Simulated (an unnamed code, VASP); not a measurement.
**CuF: VASP beside the unnamed code**

One calculation is typed for both programs; each brings its own data sets and cutoff. How far apart do they land? The cell is generated by rule, not measured, and may not be a known phase. The cell is taken from a series of runs on this material, whose earlier steps may have relaxed or scaled it; both programs get it as it stands.

Main program and level: unnamed code; plane waves, with VASP 6.6.1 beside it; single point at PBEsol.

The structure was built from a prototype and need not be the compound's stable phase.

## (1) Set-up

The structure is trigonal, space group P321 (No. 150). Conventional cell: a = 4.715 Å, b = 4.715 Å, c = 6.470 Å, α = 90.00°, β = 90.00°, γ = 120.00°. Cu has 5 F at 2.03 to 2.32 Å nearest. Nearest to F lie 6 Cu at 2.20 to 2.32 Å. F has 3 Cu at 2.03 Å nearest. Nearest to F lie 6 Cu at 2.26 Å. Farther neighbours and most contacts between anions are not listed.

## (2) the unnamed code: single point, PBEsol

The unnamed code runs on its default PAW (the set named soft_2) files.

With cell and atoms fixed, the geometry can't cause a difference; cores, projectors, grids and the points listed under the comparison can.

input.yaml reads:

```yaml
crystal:
  lattice:
    - [4.0836402963, -2.3576853681, 0.0]
    - [4.0836355711, 2.3576935525, 0.0]
    - [0.0, 0.0, 6.4699573338]
  atoms:
    - { symbol: Cu, position: [0.3094225251, 0.34528875, -1.603e-07] }
    - { symbol: Cu, position: [0.6786220296, 0.642755507, 0.0] }
    - { symbol: Cu, position: [0.0119545778, 0.0119561767, 1.603e-07] }
    - { symbol: Cu, position: [0.3572441415, 0.3213779167, 0.4999998397] }
    - { symbol: Cu, position: [0.6547113037, 0.6905778263, 0.5] }
    - { symbol: Cu, position: [-0.0119545778, -0.0119561767, 0.5000001603] }
    - { symbol: F, position: [0.6666666667, 0.3333333333, 0.2499997849] }
    - { symbol: F, position: [0.0, 0.6666666667, 0.2500001041] }
    - { symbol: F, position: [0.3333333333, 0.0, 0.250000111] }
    - { symbol: F, position: [1.0, 0.3333333333, 0.6804477639] }
    - { symbol: F, position: [0.3333333333, 0.6666666667, 0.7499990549] }
    - { symbol: F, position: [0.6666666667, 0.0, 0.8195506581] }
kpoints:
  mp_grid: { grid: [9, 9, 6] }
hamiltonian:
  xc: pbesol
scf:
  occupations: { method: methfessel_paxton, width: 0.2 }
output:
  forces: true
  stress: true
  eigenvalues: true
```

The run is started by

```console
dft run input.yaml --threads 4 --pin off --max-ram 7168MiB --backend cpu --events-out ev --progress --plain --runs-dir out
```

Numbers of over 12 decimals in the logs are rounded to 6 here.

Log:

```text
Warning: the atoms were moved onto the symmetric positions of the space group found under crystal.symmetry.tolerance 1.0e-5 (fractional; no operation is sought that the atoms, as they stand in a round, miss by more than twice it, and no atom is moved by as much as it), and the run uses the moved positions. Before a round's move an operation carried an atom to 9.51e-6 Å from where it should land, the largest such dist [...]
Engine: dft, aarch64-unknown-linux-gnu
Pseudopotentials: kind: paw
Pseudopotential: Cu, paw, valence charge 19, recommended cutoff 420 eV (normal), Cu.paw
Pseudopotential: F, paw, valence charge 7, recommended cutoff 420 eV (normal), F.paw
Functional definition: PBEsol
  exchange = pbesol_x
  correlation = pbesol_c
Crystal: 12 atoms, lattice volume = 124.585 Å³
Basis set: ecut = 420 eV, 2427 PW (Γ), exchange–correlation on 64×64×90 points (8 copies of the dense FFT grid, shifted against one another)
Bands: 94, of which v1, the nominal top of the filled ones, is band 78 counted from 1 (77 counted from 0)
Symmetry: 6 space group operations
Space group: P321 (ITA 150), of the structure as read, at distance tolerance 5.0e-5 Å
k-points: 62 of 486 (time reversal used)
Non-local potential: Cu, projectors of the file, l = 0: 3, l = 1: 2, l = 2: 3, l = 3: 1
Non-local potential: F, projectors of the file, l = 0: 2, l = 1: 2, l = 2: 1
PAW form: soft (Blöchl's): semilocal exchange-correlation on the pseudo side does not see the compensation charge
PAW frozen core: Cu, regenerated for the run's functional, and the local potential with it (the file was generated under x = pbe(κ = 0.804, μ = 0.219515), c = pbe(β = 0.066725))
PAW frozen core: F, regenerated for the run's functional, and the local potential with it (the file was generated under x = pbe(κ = 0.804, μ = 0.219515), c = pbe(β = 0.066725))
PAW one-centre angular grid: Cu, 590 points (default); XC on 64 Gauss nodes
PAW one-centre angular grid: F, 110 points (default); XC on 64 Gauss nodes
Initial density: superposition of atomic densities (neutral atoms: chi_scale 0, normalization atom), corrected by the library's trained network
Initial wavefunctions: pseudopotential atomic-orbital guess
Functional: x = pbesol(κ = 0.804, μ = 0.123457), c = pbesol(β = 0.046)
SCF iter   1: F=—  HF=-44327.790043 eV  |F-HF|=—  |Δ(HF+E_count)|=         —  Δρ=2.25e-2  dr2=3.89e-1  ethr=1.77e-3  ⟨swp⟩=4.7  Hψ=17948  notcnv=0  defer=13
preconditioner: auto → LDOS  [metal: Δε(μ)=0.014 eV  Ē_g=12.460 eV  σ=0.200 eV  W_gap=0.06  n_scr=40 (ndim 8)  ℏωp=34.6 eV  f_vac=0.016  D(μ)=6.21/eV (n_scr^D=54)  β→1.0]
SCF iter   2: F=—  HF=-44328.106477 eV  |F-HF|=—  |Δ(HF+E_count)|=   3.16e-1  S|Δr|=    0.00e0  Δρ=4.74e-2  dr2=1.48e0  ethr=2.49e-4  ⟨swp⟩=2.0  Hψ=12016  notcnv=0  defer=570  recentre
SCF iter   3: F=—  HF=-44327.680032 eV  |F-HF|=—  |Δ(HF+E_count)|=   4.26e-1  S|Δr|=    0.00e0  Δρ=5.36e-3  dr2=2.82e-2  ethr=2.49e-4  ⟨swp⟩=2.0  Hψ=10516  notcnv=0  defer=570
SCF iter   4: F=—  HF=-44327.672656 eV  |F-HF|=—  |Δ(HF+E_count)|=   7.38e-3  S|Δr|=    0.00e0  Δρ=2.75e-3  dr2=6.69e-3  ethr=1.81e-5  ⟨swp⟩=2.0  Hψ=9145  notcnv=0  defer=308
SCF iter   5: F=—  HF=-44327.671402 eV  |F-HF|=—  |Δ(HF+E_count)|=   1.25e-3  S|Δr|=    0.00e0  Δρ=6.37e-4  dr2=3.69e-4  ethr=4.29e-6  ⟨swp⟩=2.0  Hψ=7166  notcnv=0  defer=308
SCF iter   6: F=—  HF=-44327.671342 eV  |F-HF|=—  |Δ(HF+E_count)|=   5.96e-5  S|Δr|=    0.00e0  Δρ=1.68e-4  dr2=2.17e-5  ethr=2.36e-7  ⟨swp⟩=2.0  Hψ=8166  notcnv=0  defer=308
SCF iter   7: F=—  HF=-44327.671369 eV  |F-HF|=—  |Δ(HF+E_count)|=   2.64e-5  S|Δr|=    0.00e0  Δρ=3.10e-5  dr2=1.33e-6  ethr=1.39e-8  ⟨swp⟩=2.3  Hψ=7771  notcnv=0  defer=308
SCF iter   8: F=—  HF=-44327.671369 eV  |F-HF|=—  |Δ(HF+E_count)|=   2.17e-7  S|Δr|=    0.00e0  Δρ=1.19e-5  dr2=1.33e-7  ethr=8.50e-10  ⟨swp⟩=2.0  Hψ=8427  notcnv=0  defer=308
SCF iter   9: F=-44327.671369 eV  HF=-44327.671369 eV  |F-HF|=1.75e-9  |Δ(HF+E_count)|=   2.91e-8  S|Δr|=    0.00e0  Δρ=2.35e-6  dr2=4.02e-9  ethr=6.41e-11  ⟨swp⟩=8.5  Hψ=25649  notcnv=0
SCF 1 converged in 9 iterations: F = -44327.671369 eV  dr2 = 4.02e-9
  greatest PAW one-centre occupation: 1.000 electrons in one spin orbital (limit 2), on the Cu atom at site 3 (counted from 0), in its partial waves of l = 0
SCF converged after 9 iterations
Stability not checked: this state was not tested for a lower state beside it, because cold or Methfessel-Paxton smearing, or corrected tetrahedra, fill the levels in a way that the test cannot read (fill_not_monotonic; see scf.lower_state_search)
Free energy (F): -44327.671369 eV
Harris-Foulkes:  -44327.671369 eV  (|F-HF|=1.75e-9)
Internal energy: -44327.701811 eV  (E = F + TS)
E sigma→0 (E₀):  -44327.678979 eV
Entropy (-TS):   0.030442 eV (2.537 meV/atom)
Fermi energy:    11.251283 eV
--- Per-component energies (eV) ---
  E_band       = -2599.017668
  E_kinetic    = 3034.629039
  E_local      = -29933.168670  (includes V_loc(G=0)·N_el)
  E_nonlocal   = 2898.808970
  E_hartree    = 12964.310749
  E_xc         = -988.411202
  E_vxc        = -1277.970052  (∫ρ·V_xc dr)
  E_paw        = -11005.451624  (= ΣΔE_a)
  E_vpaw       = -3249.954475  (= ΣTr[D̂ρ^β])
  E_aug_tail   = 0.014214  (compensation charges beyond the density's cutoff)
  E_ewald      = -21299.925155
  E_core_change = 1.491869  (= ΣΔE_core)
  E_smearing   = 0.030442  (= −TS)
  E_closure    = 0.000000  (closes the sum)
  Σ components = -44327.671369   (vs F -44327.671369, Δ=0.00e0)
--- Forces (eV/Å), atoms counted from 1 ---
  atom   1  Cu    -0.01546500     0.46645326     0.34669589
  atom   2  Cu    -0.39622787    -0.24661972     0.34669589
  atom   3  Cu     0.41169288    -0.21983355     0.34669589
  atom   4  Cu     0.39622837    -0.24661892    -0.34669589
  atom   5  Cu     0.01546407     0.46645330    -0.34669589
  atom   6  Cu    -0.41169244    -0.21983437    -0.34669589
  atom   7  F     -0.00000009     0.09422226    -0.00000000
  atom   8  F      0.08159892    -0.04711105     0.00000000
  atom   9  F     -0.08159883    -0.04711121     0.00000000
  atom  10  F      0.00000000    -0.00000000     0.12564747
  atom  11  F      0.00000000    -0.00000000     0.00000000
  atom  12  F      0.00000000    -0.00000000    -0.12564747
  max |Σ_I F_I| component: 8.96e-17 eV/Å
--- Stress (GPa, compression-positive) ---
        3.024167       0.000000       0.000000
        0.000000       3.024167      -0.000000
        0.000000      -0.000000       2.399047
  P = ⅓ Tr σ = 2.8158 GPa (28.158 kbar)
--- Band table (eV; the first three rows and the last of 62) ---
  k-point 0: bands = [... 74 lower, 10.7504, 10.9852, 11.0044, 11.0626, 11.0626, 14.1260, 16.3188, 17.7036, ... 12 higher]
  k-point 1: bands = [... 74 lower, 10.7539, 11.0445, 11.0613, 11.1077, 11.1153, 13.6387, 16.6531, 17.5348, ... 12 higher]
  k-point 2: bands = [... 74 lower, 10.8541, 11.1456, 11.1928, 11.1980, 11.2285, 12.7187, 16.9419, 17.3670, ... 12 higher]
  k-point 61: bands = [... 74 lower, 10.8124, 10.8394, 10.9285, 10.9285, 13.2525, 13.2525, 13.9326, 14.0737, ... 12 higher]
```

Wall time 18 s (4 threads of Arm Neoverse V2, shared host); peak memory 0.83 GiB.

The column dr2 measures how far the density is from self-consistency, as an energy; F and HF (Harris–Foulkes) agree once it is small.

The run ends at a pressure of 2.82 GPa, with forces up to 0.58 eV/Å.

## (3) VASP: single point, PBEsol

The same cell, functional, mesh and smearing now go to VASP, with its own data sets and cutoff.

Lines of VASP's logs that name or quote its potential files are left out.

INCAR reads:

```
SYSTEM = CuF
PREC = Accurate
ENCUT = 600
EDIFF = 1E-06
NELM = 120
ISMEAR = 1
SIGMA = 0.2
LREAL = .FALSE.
ALGO = Normal
GGA = PS
NBANDS = 66
LASPH = .TRUE.
LORBIT = 11
LWAVE = .FALSE.
LCHARG = .FALSE.
ISIF = 2
GGA_COMPAT = .FALSE.
KPAR = 2
```

POSCAR reads:

```
CuF
1.0
    4.0836402963     -2.3576853681      0.0000000000
    4.0836355711      2.3576935525      0.0000000000
    0.0000000000      0.0000000000      6.4699573338
Cu F
6 6
Direct
    0.3094225251      0.3452887500      0.9999998397
    0.6786220296      0.6427555070      0.0000000000
    0.0119545778      0.0119561767      0.0000001603
    0.3572441415      0.3213779167      0.4999998397
    0.6547113037      0.6905778263      0.5000000000
    0.9880454222      0.9880438233      0.5000001603
    0.6666666667      0.3333333333      0.2499997849
    0.0000000000      0.6666666667      0.2500001041
    0.3333333333      0.0000000000      0.2500001110
    0.0000000000      0.3333333333      0.6804477639
    0.3333333333      0.6666666667      0.7499990549
    0.6666666667      0.0000000000      0.8195506581
```

KPOINTS reads:

```
Automatic mesh
0
Gamma
9 9 6
0 0 0
```

Potentials, in the order of the species: Cu and F (PBE family, release 64).

The run is started by

```console
mpirun -np 2 vasp_std
```

Log:

```text
[banner, memory and clock lines left out]
running    2 mpi-ranks, on    1 nodes
 distrk:  each k-point on    1 cores,    2 groups
 distr:  one band on    1 cores,    1 groups

 POSCAR found type information on POSCAR CuF
 POSCAR found :  2 types and      12 ions
|                                                                             |
|               ----> ADVICE to this user running VASP <----                  |
|                                                                             |
|     You enforced a specific xc type in the INCAR file but a different       |
|     [... a line on the potential file left out ...]
|     I HOPE YOU KNOW WHAT YOU ARE DOING!                                     |
|                                                                             |

 LDA part: xc-table for (Slater+PW92), standard interpolation
 POSCAR, INCAR and KPOINTS ok, starting setup
 FFT: planning ... GRIDC
 FFT: planning ... GRID_SOFT
 FFT: planning ... GRID
 WAVECAR not read
 entering main loop
       N       E                     dE             d eps       ncg     rms          rms(c)
DAV:   1     0.164388789577E+04    0.16439E+04   -0.52191E+04  8360   0.294E+03
DAV:   2     0.348417375144E+03   -0.12955E+04   -0.12190E+04  8192   0.711E+02
DAV:   3    -0.742028017647E+01   -0.35584E+03   -0.33660E+03  9080   0.341E+02
DAV:   4    -0.516403426247E+02   -0.44220E+02   -0.42655E+02 12656   0.131E+02
DAV:   5    -0.527370144893E+02   -0.10967E+01   -0.10891E+01 12580   0.265E+01    0.169E+01
DAV:   6    -0.501110923117E+02    0.26259E+01   -0.53806E+01 12096   0.932E+01    0.132E+01
DAV:   7    -0.470448986233E+02    0.30662E+01   -0.13684E+01 11336   0.658E+01    0.385E+00
DAV:   8    -0.470774027423E+02   -0.32504E-01   -0.19423E+00 12872   0.838E+00    0.141E+00
DAV:   9    -0.470311860765E+02    0.46217E-01   -0.78638E-02 11758   0.345E+00    0.468E-01
DAV:  10    -0.470287044731E+02    0.24816E-02   -0.31266E-02 12936   0.188E+00    0.151E-01
DAV:  11    -0.470289300342E+02   -0.22556E-03   -0.50829E-03  9670   0.651E-01    0.966E-02
DAV:  12    -0.470288824749E+02    0.47559E-04   -0.43963E-04 11664   0.129E-01    0.446E-02
DAV:  13    -0.470288809277E+02    0.15472E-05   -0.27061E-04 13416   0.179E-01    0.220E-02
DAV:  14    -0.470288776010E+02    0.33267E-05   -0.42417E-05 12384   0.824E-02    0.941E-03
DAV:  15    -0.470288772883E+02    0.31271E-06   -0.17225E-05 11488   0.329E-02    0.464E-03
DAV:  16    -0.470288770329E+02    0.25538E-06   -0.11467E-06  5368   0.124E-02
   1 F= -.47028877E+02 E0= -.47038934E+02  d E =0.301712E-01
```

Parts of OUTCAR (step 3):

```text
ion  position               nearest neighbor table
   1  0.309  0.345  1.000-  12 2.03   8 2.20   9 2.26  11 2.26   7 2.32   3 2.58   2 2.58   2 2.73
                             3 2.73
   2  0.679  0.643  0.000-  12 2.03   7 2.20   8 2.26  11 2.26   9 2.32   3 2.58   1 2.58   1 2.73
                             3 2.73
   3  0.012  0.012  0.000-  12 2.03   9 2.20   7 2.26  11 2.26   8 2.32   2 2.58   1 2.58   1 2.73
                             2 2.73
   4  0.357  0.321  0.500-  10 2.03   7 2.20  11 2.26   9 2.26   8 2.32   5 2.58   6 2.58   6 2.73
                             5 2.73
   5  0.655  0.691  0.500-  10 2.03   9 2.20  11 2.26   8 2.26   7 2.32   4 2.58   6 2.58   6 2.73
                             4 2.73
   6  0.988  0.988  0.500-  10 2.03   8 2.20  11 2.26   7 2.26   9 2.32   5 2.58   4 2.58   4 2.73
                             5 2.73
   7  0.667  0.333  0.250-   2 2.20   4 2.20   3 2.26   6 2.26   1 2.32   5 2.32
   8  0.000  0.667  0.250-   6 2.20   1 2.20   5 2.26   2 2.26   4 2.32   3 2.32
   9  0.333  0.000  0.250-   5 2.20   3 2.20   4 2.26   1 2.26   6 2.32   2 2.32
  10  0.000  0.333  0.680-   4 2.03   5 2.03   6 2.03
  11  0.333  0.667  0.750-   6 2.26   5 2.26   4 2.26   1 2.26   2 2.26   3 2.26
  12  0.667  0.000  0.820-   3 2.03   1 2.03   2 2.03

  LATTYP: Found a hexagonal cell.
 ALAT       =     4.7153789206
 C/A-ratio  =     1.3720970133

 Subroutine GETGRP returns: Found  6 space group operations
 (whereof  1 operations were pure point group operations)

The static configuration has the point symmetry C_1 .
 The point group associated with its full space group is D_3 .

 Found     62 irreducible k-points:

   k-points           NKPTS =     62   k-points in BZ     NKDIM =     62   number of bands    NBANDS=     66

   dimension x,y,z NGX =    40 NGY =   40 NGZ =   54
   dimension x,y,z NGXF=    80 NGYF=   80 NGZF=  108

   ENCUT  =  600.0 eV  44.10 Ry    6.64 a.u.   9.42  9.42 12.92*2*pi/ulx,y,z

   NELECT =     108.0000    total number of electrons

 k-points in reciprocal lattice and weights: Automatic mesh
   0.00000000  0.00000000  0.00000000       0.002
   0.11111111 -0.00000000  0.00000000       0.012
   0.22222222 -0.00000000  0.00000000       0.012
   0.33333333  0.00000000  0.00000000       0.012
   0.44444444 -0.00000000  0.00000000       0.012
   0.22222222  0.11111111  0.00000000       0.012
   0.33333333  0.11111111  0.00000000       0.025
   0.44444444  0.11111111  0.00000000       0.025
  -0.44444444  0.11111111  0.00000000       0.012
[...]
-0.44444444  0.22222222  0.50000000       0.025
  -0.33333333  0.33333333  0.50000000       0.004

 average (electrostatic) potential at core
       1 -64.7379       2 -64.7379       3 -64.7379       4 -64.7383       5 -64.7383
       6 -64.7382       7 -75.1768       8 -75.1768       9 -75.1768      10 -75.6559
      11 -75.2340      12 -75.6557

 E-fermi :   4.8422

 k-point     1 :       0.0000    0.0000    0.0000
  band No.  band energies     occupation
    ...
     51       4.3395      2.00218
     52       4.5731      2.06712
     53       4.5938      2.07082
     54       4.6542      2.03553
     55       4.6542      2.03552
     56       7.7226     -0.00000
     57       9.9113      0.00000
     58      11.2980      0.00000
     59      11.3062      0.00000
     60      11.7121      0.00000
    ...

 k-point     2 :       0.1111   -0.0000    0.0000
  band No.  band energies     occupation
    ...
     51       4.3542      2.00302
     52       4.5536      2.06018
     53       4.5602      2.06278
     54       4.6697      2.00863
     55       4.6915      1.95450
     56       7.6956     -0.00000
     57       9.9955      0.00000
     58      10.3295      0.00000
     59      10.3947      0.00000
     60      11.5874      0.00000
    ...

 k-point     3 :       0.2222   -0.0000    0.0000
  band No.  band energies     occupation
    ...
     51       4.4157      2.01018
     52       4.5290      2.04926
     53       4.5761      2.06793
     54       4.7358      1.77461
     55       4.8038      1.31837
     56       7.5941     -0.00000
     57       8.9324      0.00000
     58       9.3385      0.00000
     59      10.6868      0.00000
     60      10.8409      0.00000
    ...

  Total        2.4100998      2.4100998      1.8182680      0.0000000     -0.0000000      0.0000000
  in kB       30.9941947     30.9941947     23.3831618      0.0000000     -0.0000000      0.0000000
  external PRESSURE =      28.4571838 kB  Pullay stress =       0.0000000 kB

  energy-cutoff  :      600.00
  volume of cell :      124.58
      direct lattice vectors                 reciprocal lattice vectors
     4.083640296 -2.357685368  0.000000000     0.122440059 -0.212071912  0.000000000
     4.083635571  2.357693552  0.000000000     0.122439634  0.212072157  0.000000000
     0.000000000  0.000000000  6.469957334     0.000000000  0.000000000  0.154560525

 POSITION                                       TOTAL-FORCE (eV/Angst)
 -----------------------------------------------------------------------------------
      2.67360      0.08456      6.46996        -0.016577      0.491931      0.359066
      5.39603     -0.08456      0.00000        -0.417736     -0.260322      0.359066
      0.09764      0.00000      0.00000         0.434313     -0.231609      0.359066
      2.77125     -0.08456      3.23498         0.417736     -0.260321     -0.359066
      5.49367      0.08457      3.23498         0.016576      0.491931     -0.359066
      8.06963      0.00000      3.23498        -0.434313     -0.231610     -0.359066
      4.08364     -0.78589      1.61749        -0.000000      0.093691      0.000000
      2.72242      1.57180      1.61749         0.081139     -0.046846     -0.000000
      1.36121     -0.78590      1.61749        -0.081139     -0.046846      0.000000
      1.36121      0.78590      4.40247         0.000000     -0.000000      0.202357
      4.08364      0.78590      4.85246         0.000000     -0.000000      0.000000
      2.72243     -1.57179      5.30246         0.000000     -0.000000     -0.202357
 -----------------------------------------------------------------------------------
    total drift:                               -0.002499      0.039367      0.036533

  FREE ENERGIE OF THE ION-ELECTRON SYSTEM (eV)
  ---------------------------------------------------
  free  energy   TOTEN  =       -47.0288770329 eV

  energy  without entropy=      -47.0590482775  energy(sigma->0) =      -47.03893411

 total charge
# of ion       s       p       d       tot
------------------------------------------
    1        0.271   0.216   9.338   9.824
    2        0.271   0.216   9.338   9.824
    3        0.271   0.216   9.338   9.824
    4        0.271   0.216   9.338   9.824
    5        0.271   0.216   9.338   9.824
    6        0.271   0.216   9.338   9.824
    7        1.745   4.272   0.000   6.017
    8        1.745   4.272   0.000   6.017
    9        1.745   4.272   0.000   6.017
   10        1.741   4.294   0.000   6.035
   11        1.746   4.269   0.000   6.015
   12        1.741   4.294   0.000   6.035
--------------------------------------------------
tot         12.087  26.969  56.025  95.082

[... 3 further parts left out ...]
```

This run has no spin polarisation, although Cu can carry a moment. The PAW data sets were made with PBE, which is usual practice but a small mismatch for other functionals. Oxides and halides of Cu are often magnetic insulators, and a metal at this level, without U or exact exchange, may be an artefact.

(Part 1 of 2 ends here.)

[Lines on the potential files, build, host, timing and source positions are cut from VASP's logs without a mark.]

[Logs are printed without paths, hosts, clocks, repeated set-up lines and the standing remarks that a program may print on its own settings, such as how far it seeks lower states.]

[Hosts, paths, dates, database ids (printed as entryN), source tags and the programs' standing remarks are cut or masked in the printed files.]
